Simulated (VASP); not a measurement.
A VASP 6.6.1 single-point calculation on YSb

INCAR

```
IBRION = -1
GGA = PE
NSW = 0
ISIF = 2
LASPH = .TRUE.
NELM = 120
PREC = Accurate
EDIFF = 1E-7
LREAL = .FALSE.
LWAVE = .FALSE.
LCHARG = .FALSE.
NBANDS = 15
ENCUT = 300
ISMEAR = -1
SIGMA = 0.02
```

KPOINTS

```
KPOINTS created by Atomic Simulation Environment
0
Gamma
6 6 6
0 0 0
```

POSCAR

```
Y  Sb
 1.0000000000000000
    -0.1555174763000000    3.4049979012999998    3.4049979012999998
     3.4049979012999998   -0.1555174763000000    3.4049979012999998
     3.4049979012999998    3.4049979012999998   -0.1555174763000000
 Y   Sb
   1   1
Cartesian
 -0.0356399334113707 -0.0356399334113707 -0.0356399334113707
  1.6992595149863705  1.6992595149863705  1.6992595149863707
```

The recommended PBE PAW datasets give the neutral cell 16 valence electrons.

Command

```
mpirun -np 1 vasp_std
```

Predict the outcome of this run.

It converged. Results: gap between bands v and c on the k mesh 1.36 eV; least direct gap on the k mesh 1.36 eV; pressure -0.4 GPa; largest force 0.02 eV/Å. Band v is the last that the valence electrons fill when counted band by band, and c is the next.

OSZICAR

```
N       E                     dE             d eps       ncg     rms          rms(c)
DAV:   1     0.370808089221E+02    0.37081E+02   -0.50174E+03   992   0.603E+02
DAV:   2    -0.102795086379E+02   -0.47360E+02   -0.44362E+02  1261   0.148E+02
DAV:   3    -0.129075046663E+02   -0.26280E+01   -0.26032E+01  1430   0.271E+01
DAV:   4    -0.129841828803E+02   -0.76678E-01   -0.76639E-01  1329   0.477E+00
DAV:   5    -0.129855666658E+02   -0.13838E-02   -0.13838E-02  1399   0.613E-01    0.212E+01
DAV:   6    -0.118822180434E+02    0.11033E+01   -0.15676E+00  1142   0.608E+00    0.161E+01
DAV:   7    -0.118451686424E+02    0.37049E-01   -0.92151E-01  1315   0.467E+00    0.491E+00
DAV:   8    -0.118291978419E+02    0.15971E-01   -0.28513E-01  1079   0.291E+00    0.728E-01
DAV:   9    -0.118210559778E+02    0.81419E-02   -0.22233E-02  1037   0.918E-01    0.233E-01
DAV:  10    -0.118212286461E+02   -0.17267E-03   -0.36079E-03  1331   0.319E-01    0.223E-01
DAV:  11    -0.118213288097E+02   -0.10016E-03   -0.39772E-04  1094   0.145E-01    0.112E-01
DAV:  12    -0.118213150895E+02    0.13720E-04   -0.38052E-05  1424   0.361E-02    0.258E-02
DAV:  13    -0.118213227025E+02   -0.76130E-05   -0.36243E-05  1196   0.340E-02    0.124E-02
DAV:  14    -0.118213229231E+02   -0.22066E-06   -0.48223E-06  1384   0.109E-02    0.936E-03
DAV:  15    -0.118213224001E+02    0.52297E-06   -0.11309E-06  1272   0.656E-03    0.486E-03
DAV:  16    -0.118213224733E+02   -0.73133E-07   -0.24065E-07  1415   0.254E-03
   1 F= -.11821322E+02 E0= -.11821322E+02  d E =-.947411E-13
```

On sound settings PBE gives a gap of 1.36 eV on its mesh and a pressure of -0.3 GPa for the intended cell.

Time and hardware: the VASP run behind this (2 atoms in its input) took 11 s (wall time) on one MPI rank of Intel Xeon 6975P-C. The host was shared, so the time is rough.
